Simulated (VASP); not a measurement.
A 63-atom supercell of GaSb (zinc blende) holds Sb vacancy in charge state -2. It is relaxed twice, with the total moment held at 1 and at 3 μB. Computed with PBE GGA, VASP's PBE PAW potentials (set 64) (plane waves; VASP). Run with PREC = Normal, LREAL = Auto, ISYM = 0, NELECT = 253.0, EDIFF = 1E-5, 400 eV cut-off, 1×1×1 Γ-centred mesh, Gaussian smearing of 0.050 eV, potentials Ga Sb.

The cell is charged, with a uniform compensating background. The supercell is sampled at Γ alone, which is coarse: total energies, pressure and levels can be off, energies of defects by several tenths of an eV.

**Question.** Which spin state lies lower, and by how much?

**Answer.** The state with 1 μB lies lower, by 0.33 eV in this cell at Γ. In both states the spin is spread thinly over many atoms rather than held at the vacancy, so the difference is not a splitting of the vacancy's own levels alone.

The cell is a supercell with a defect, built from GaSb (zinc blende).
